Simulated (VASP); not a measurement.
# Na4SeS in VASP: notebook, part 2 of 2

VASP 6.6.1. The steps go on from the part before.

## Step 3: Single point, PBE

The input, INCAR:

```
  ALGO = Normal
  EDIFF = 1E-6
  ENCUT = 400
  GGA = PE
  GGA_COMPAT = F
  ISIF = 2
  ISMEAR = -1
  ISYM = 0
  LASPH = T
  LCHARG = F
  LREAL = F
  LWAVE = F
  NBANDS = 75
  NELM = 120
  PREC = Accurate
  SIGMA = 0.1896
```

The input, KPOINTS:

```
k-points
0
Gamma
  1 1 1
```

The input, POSCAR:

```
Na4SeS
1.0
    7.9503290000     -0.0870890000      0.2267700000
   -0.0870890000      8.3362060000     -0.1542360000
    0.2267700000     -0.1542360000      7.6656790000
Na Se S
12 3 3
Direct
    0.5434300695      0.4796918616      0.9149316215
    0.6176461810      0.8670994623      0.8711490956
    0.1692598205      0.3641256064      0.3501348318
    0.1253506253      0.7189681410      0.7668629235
    0.6934476066      0.1298641019      0.1964991759
    0.9089764276      0.6047501851      0.1326296947
    0.5676788785      0.6183565488      0.3496459089
    0.1736549178      0.0119630092      1.1936945704
   -0.1799290418     -0.0412923127      0.4751200445
    0.2883835361      0.1401740587      0.6582820846
    0.1685006180      0.8084215955      0.4239373744
    0.7289505793      0.3632397428      0.6411132689
    0.4927598021     -0.1877980133      0.6105715678
    0.9476316589      0.1410250824      0.8881962985
    0.2008296989      0.3051602913     -0.0196193251
    0.3344489092      0.7461805409      1.0835659728
    0.5006651786      0.2446533348      0.3936575624
    0.9651964585      0.5412193568      0.5145559719
```

Potentials or basis: VASP PAW PBE potentials, release 64 (Na_pv, Se, S).

Run with:

```sh
$ cat potpaw_PBE.64/Na_pv/POTCAR potpaw_PBE.64/Se/POTCAR potpaw_PBE.64/S/POTCAR > POTCAR
$ mpirun -np 1 vasp_gam > vasp.out
```

Wall time 59 s (1 thread of Intel Xeon 8481C, shared host); peak memory 0.35 GiB.

The run converged. Its results:

```yaml
Free_energy: -48.6995 eV
Pressure: 0.8 GPa
Largest_force: 2.492 eV/Å
```

Forces in eV/Å, atoms in the order of the input:
```
Na  -0.914  0.439  0.416
Na   0.814  0.408  2.320
Na   0.729 -0.094 -0.201
Na   0.483 -0.283  0.603
Na   1.020 -0.444 -1.455
Na   0.709 -0.245  0.243
Na  -0.283 -0.617 -0.341
Na   0.405  0.675 -1.073
Na  -0.521 -0.190  0.641
Na   0.298 -0.187  0.031
Na   0.700 -1.049 -0.013
Na   0.239 -0.550 -0.578
Se  -1.159  0.207 -1.624
Se  -0.060 -0.136 -0.224
Se  -0.859  0.098  0.030
S   -0.003 -0.496  0.299
S   -1.186  1.201  1.131
S   -0.412  1.261 -0.205
```

Stress tensor (GPa, compression positive):
```
-1.38 -0.40 -0.82
-0.40  0.02  0.62
-0.82  0.62  3.73
```

Levels at points of the mesh, in eV from the Fermi level:
| k point | band 57 | band 58 | band 59 | band 60 | band 61 | band 62 | band 63 | band 64 |
| --- | --- | --- | --- | --- | --- | --- | --- | --- |
| (0.00, 0.00, 0.00) | -1.01 | -0.89 | -0.77 | -0.50 | 0.51 | 0.62 | 1.57 | 2.31 |

Caveat: the k points lie up to 0.82 Å⁻¹ apart, too coarse for converged energies, forces and pressures; the atoms stand as in a frame of molecular dynamics.

## Step 4: Single point, PBE

The input, INCAR:

```
ALGO = Normal ; EDIFF = 1E-6
ENCUT = 400 ; GGA = PE
GGA_COMPAT = False ; ISIF = 2
ISMEAR = -1 ; ISYM = 0
LASPH = True ; LCHARG = True
LELF = True ; LREAL = False
LVHAR = True ; LWAVE = False
NBANDS = 75 ; NELM = 120
PREC = Accurate ; SIGMA = 0.0758
```

KPOINTS is that of step 3.

The input, POSCAR:

```
Na4SeS
1.0
    7.9503290000     -0.0870890000      0.2267700000
   -0.0870890000      8.3362060000     -0.1542360000
    0.2267700000     -0.1542360000      7.6656790000
Na Se S
12 3 3
Direct
    0.5957763562      0.4195505654     -0.1407364440
    0.5515081379      0.9494231198      0.0586725225
    0.2885605908      0.5180567233      0.6010601424
    0.8715917309      0.6667759991      0.8203988200
    0.2469234116      0.6883956142      0.0763916104
   -0.0592355740      0.2866008256      0.2380785859
    0.6153747988      0.6131550658      0.4739072744
    0.3940774718      0.2733057508      0.2028723923
    0.6413491878      0.0014729301      0.5961071972
    0.3136935336      0.1125204864      0.6653679899
    1.0718387283      0.8438921224      0.5184600969
    0.9626849790      0.2669677441      0.6542560632
    0.5152027977      0.7418980366      0.7976955267
    0.8808687222     -0.0238720443      0.8975255123
    0.1896143270      0.3456601516      0.9199273017
    0.2829096787      0.9805726466      0.3151874967
    0.5815810669      0.2934118950      0.5222301297
   -0.0442990247      0.5462190664      0.4987850827
```

Run with:

```sh
$ cat potpaw_PBE.64/Na_pv/POTCAR potpaw_PBE.64/Se/POTCAR potpaw_PBE.64/S/POTCAR > POTCAR
$ mpirun -np 1 vasp_gam > vasp.out
```

Run time: 58 s. Hardware: 1 thread of Intel Xeon 8481C, shared host; peak memory 0.35 GiB.

The run converged. Its results:

```yaml
Free_energy: -51.6579 eV
Pressure: 0.5 GPa
Largest_force: 1.172 eV/Å
```

Forces on the atoms (eV/Å):
```
Na  -0.418 -0.272 -0.280
Na   0.090  0.290  0.585
Na  -0.320 -0.146  0.284
Na   0.188 -0.341  0.029
Na  -0.247  0.163  0.078
Na   0.069  0.024 -0.243
Na   0.718 -0.196 -0.360
Na  -0.217 -0.217  0.501
Na   0.290 -0.245  0.025
Na  -0.031 -0.053 -0.031
Na  -0.309 -0.166  0.125
Na  -0.445 -0.095  0.327
Se  -0.645 -0.359 -0.285
Se   0.308  1.104 -0.243
Se   0.206  0.409  0.509
S    0.395 -0.134 -0.234
S   -0.135  0.128 -0.363
S    0.503  0.105 -0.422
```

Stress tensor (GPa, compression positive):
```
 0.60  2.11 -0.06
 2.11  1.25 -0.03
-0.06 -0.03 -0.41
```

Levels at points of the mesh, in eV from the Fermi level:
```csv
k point,band 57,band 58,band 59,band 60,band 61,band 62,band 63,band 64
"(0.00, 0.00, 0.00)",-1.03,-0.87,-0.41,-0.06,0.06,1.54,2.20,2.78
```

Caveat: the k points lie up to 0.82 Å⁻¹ apart, too coarse for converged energies, forces and pressures; the atoms stand as in a frame of molecular dynamics.

## Step 5: Single point, PBE

The input, INCAR:

```
SYSTEM = Na4SeS
PREC = Accurate
ENCUT = 400
EDIFF = 1E-6
ISMEAR = -1
SIGMA = 0.0758
LREAL = .FALSE.
LASPH = .TRUE.
NELM = 120
ALGO = Normal
ISIF = 2
LWAVE = .FALSE.
LCHARG = .FALSE.
GGA = PE
NBANDS = 75
ISYM = 0
GGA_COMPAT = .FALSE.
```

The input, KPOINTS:

```
regular mesh
0
G
  1 1 1
  0 0 0
```

The input, POSCAR:

```
Na4SeS
1.0
    7.9503290000     -0.0870890000      0.2267700000
   -0.0870890000      8.3362060000     -0.1542360000
    0.2267700000     -0.1542360000      7.6656790000
Na Se S
12 3 3
Direct
    0.5689519944      0.3409996140     -0.2332946406
    0.5520994924      1.0036835760      0.0902464789
    0.2293864606      0.5561726492      0.6008761751
    0.8980498870      0.6962100884      1.0236679473
    0.3157846276      0.6198982841      0.1467065281
   -0.1023442161      0.2405674189      0.0728533968
    0.6341139917      0.5451283485      0.3980060196
    0.2854753264      0.2404130105      0.2036140701
    0.5945057480     -0.0416590086      0.5924622741
    0.2532838638     -0.0617203554      0.7058155341
    0.9637327585      0.8067892377      0.4772411247
    0.9310959696      0.2459541824      0.6042007963
    0.5669453991      0.7054311275      0.7825896006
    0.9094604027     -0.0476930866      0.8079994836
    0.1829170846      0.3015707744      0.8474158601
    0.2963201931      0.8833079768      0.3359852870
    0.6372383643      0.2091869208      0.3955030742
   -0.0276263554      0.4848681337      0.3270286885
```

Run with:

```sh
$ cat potpaw_PBE.64/Na_pv/POTCAR potpaw_PBE.64/Se/POTCAR potpaw_PBE.64/S/POTCAR > POTCAR
$ mpirun -np 1 vasp_gam > vasp.out
```

Run time: 43 s. Hardware: 1 thread of Intel Xeon (Emerald Rapids), shared host; peak memory 0.35 GiB.

Results (log left out):

| Property | Result |
| --- | --- |
| Free energy | -51.7696 eV |
| Pressure | -0.8 GPa |
| Largest force | 1.137 eV/Å |

Forces in eV/Å, atoms in the order of the input:
```
Na  -0.444  0.195 -0.158
Na   0.087 -0.443  0.223
Na  -0.015 -0.095 -0.080
Na  -0.003 -0.431  0.106
Na  -0.336 -0.047 -0.530
Na  -0.089  0.043  0.443
Na   0.257 -0.190  0.196
Na  -0.155 -0.272  0.418
Na   0.116  0.385 -0.667
Na   0.008  0.367  0.104
Na   0.183 -0.199 -0.466
Na   0.036  0.077 -0.551
Se  -0.472 -0.890  0.527
Se  -0.428  0.497  0.270
Se   0.790  0.129  0.114
S    0.030  0.122  0.342
S   -0.217  0.180 -0.216
S    0.651  0.572 -0.075
```

Stress tensor (GPa, compression positive):
```
-0.22  1.17 -0.36
 1.17 -0.60 -0.32
-0.36 -0.32 -1.60
```

Levels at points of the mesh, in eV from the Fermi level:
| k point | band 57 | band 58 | band 59 | band 60 | band 61 | band 62 | band 63 | band 64 | band 65 | band 66 |
| --- | --- | --- | --- | --- | --- | --- | --- | --- | --- | --- |
| (0.00, 0.00, 0.00) | -1.19 | -1.05 | -0.12 | -0.05 | 0.00 | 1.22 | 2.27 | 2.59 | 3.00 | 3.22 |

Caveat: the k points lie up to 0.82 Å⁻¹ apart, too coarse for converged energies, forces and pressures; the atoms stand as in a frame of molecular dynamics.

## Step 6: Single point, PBE

The input, INCAR:

```
PREC     = Accurate       # precision mode
ENCUT    = 400            # plane-wave cutoff, eV
EDIFF    = 1E-6           # SCF threshold, eV
ISMEAR   = -1             # smearing method
SIGMA    = 0.1362         # smearing width, eV
LREAL    = F              # projectors in reciprocal space
LASPH    = T              # aspherical terms in the spheres
NELM     = 120            # most SCF steps
ALGO     = Normal         # electronic algorithm
ISIF     = 2              # what is computed and relaxed
LWAVE    = F              # write WAVECAR
LCHARG   = F              # write CHGCAR
GGA      = PE             # functional
ISYM     = 0            
NBANDS   = 75             # bands
GGA_COMPAT= F
```

The input, KPOINTS:

```
Automatic mesh
0
Gamma
  1 1 1
```

The input, POSCAR:

```
Na4SeS
1.0
    7.9503290000     -0.0870890000      0.2267700000
   -0.0870890000      8.3362060000     -0.1542360000
    0.2267700000     -0.1542360000      7.6656790000
Na Se S
12 3 3
Direct
    0.4802216387      0.5500459850      1.0068701066
    0.5754923641      1.0422262545      0.1824262932
    0.3043278180      0.4608108712      0.3973245170
    1.0952894571      0.6921562235      0.8824476758
    1.0340128339      0.0069854372      0.3150554981
    0.8467995178      0.4560862644      0.1982684371
    0.6451346559      0.6172924231      0.5731649510
    0.3127936882     -0.1225274588      0.0398089498
    0.7989452320      0.9458066273      0.6346867147
    0.5675191861      0.2038106575      0.6611034215
    0.2549199876      0.8773382619      0.6225768048
   -0.0361066137      0.4067942666      0.7214612322
    0.5847605079      0.8244242552      0.8589577987
   -0.0219494014      0.0667332174      0.9706384953
    0.2161145910      0.2655409633      1.0432711401
    0.4404150735      0.7438095418      0.3619080948
    0.7802869084      0.2174261566      0.3718251545
   -0.0357656978      0.7264004624      0.5554065973
```

Potentials or basis: VASP PAW PBE potentials, release 64 (Na_pv, Se, S).

Run with:

```sh
$ cat potpaw_PBE.64/Na_pv/POTCAR potpaw_PBE.64/Se/POTCAR potpaw_PBE.64/S/POTCAR > POTCAR
$ mpirun -np 1 vasp_gam > vasp.out
```

Run time: 51 s. Hardware: 1 thread of Intel Xeon 8481C, shared host; peak memory 0.35 GiB.

The run converged. Its results:

```yaml
Free_energy: -49.1568 eV
Pressure: 1.0 GPa
Largest_force: 2.597 eV/Å
```

Forces on the atoms (eV/Å):
```
Na   0.085 -0.261  0.404
Na   0.401 -0.147  0.120
Na  -0.504 -0.052 -0.123
Na  -0.851 -0.072 -0.094
Na  -0.142 -0.097  0.217
Na   0.407  0.477 -0.063
Na   0.139 -0.068 -0.180
Na  -0.460  0.650  1.055
Na  -0.325  1.583 -0.106
Na  -0.237 -0.059  0.157
Na   0.336  0.156 -0.283
Na  -0.167 -0.498 -0.470
Se   0.025  0.320  0.072
Se   0.728  0.081 -0.605
Se  -0.228  0.013 -0.121
S   -0.295  0.003 -1.171
S   -0.554 -0.060  1.598
S    1.643 -1.969 -0.407
```

Stress tensor (GPa, compression positive):
```
 1.81  0.52 -1.74
 0.52 -0.35  0.66
-1.74  0.66  1.65
```

Levels at points of the mesh, in eV from the Fermi level:
```
           k point  band 58  band 59  band 60  band 61  band 62  band 63
(0.00, 0.00, 0.00)    -0.94    -0.63    -0.53     0.47     0.96     1.52
```

Caveat: the k points lie up to 0.82 Å⁻¹ apart, too coarse for converged energies, forces and pressures; the atoms stand as in a frame of molecular dynamics.

## Step 7: The runs side by side

| cell | smearing | pressure (GPa) | largest force (eV/Å) |
| --- | --- | --- | --- |
| as given, atomic positions A | fermi-dirac 0.1896 eV | 2.9 | 2.14 |
| as given, atomic positions B | fermi-dirac 0.1896 eV | 0.8 | 2.49 |
| as given, atomic positions C | fermi-dirac 0.0758 eV | 0.5 | 1.17 |
| as given, atomic positions D | fermi-dirac 0.0758 eV | -0.8 | 1.14 |
| as given, atomic positions E | fermi-dirac 0.1362 eV | 1.0 | 2.60 |

Alike in all rows: task single point; level PBE; potentials or basis VASP PAW PBE potentials, release 64 (Na_pv, Se, S); no spin polarisation; k mesh 1 × 1 × 1; cutoff (eV) 400.

Caveats: all runs use coarse meshes; the atoms stand as in a frame of molecular dynamics.

Total energies depend on the potentials used, so only differences within one code and one set of settings carry meaning.
